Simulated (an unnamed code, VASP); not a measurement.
One calculation of LuBRu, two programs

```xyz
12
Lattice="6.4222 0.0000 0.0000 0.0000 3.7309 0.0000 0.0000 0.0000 7.3818" Properties=species:S:1:pos:R:3 pbc="T T T"
Lu    0.1598    0.9327    5.0074
Lu    3.0513    2.7982    1.3165
Lu    3.3709    0.9327    6.0653
Lu    6.2624    2.7982    2.3744
B     1.7610    0.9327    2.7792
B     1.4501    2.7982    6.4701
B     4.9721    0.9327    0.9117
B     4.6613    2.7982    4.6025
Ru    0.8850    0.9327    0.4222
Ru    2.3261    2.7982    4.1131
Ru    4.0961    0.9327    3.2687
Ru    5.5372    2.7982    6.9596
```

The cell was built by a generator and needn't be a form met in nature.

Alike in both runs: task single point; functional PBE; k mesh 5 × 9 × 5; occupations gaussian, width 0.0283 eV; no spin polarisation.

|  | VASP | unnamed code |
| --- | --- | --- |
| version | VASP 6.6.1 | unnamed code |
| potentials or method | VASP PAW PBE potentials, release 64 (Lu, B, Ru_pv) | PAW plane waves |
| plane-wave cutoff (eV) | 520 | 420 |
| valence electrons in the cell | 168 | 176 |

```csv
,VASP,unnamed code,unnamed code less VASP
pressure (GPa),-3.8,-4.2,-0.41
largest component of the traceless stress (GPa),5.95,5.95,+0.002
rms of the force components (eV/Å),0.387,0.383,-0.0038
```

Atom by atom the forces differ by 0.005 eV/Å (rms over components). The two sets of potentials don't hold the same shells in valence.

The runs have no spin-orbit coupling, so splittings on Lu are missing.
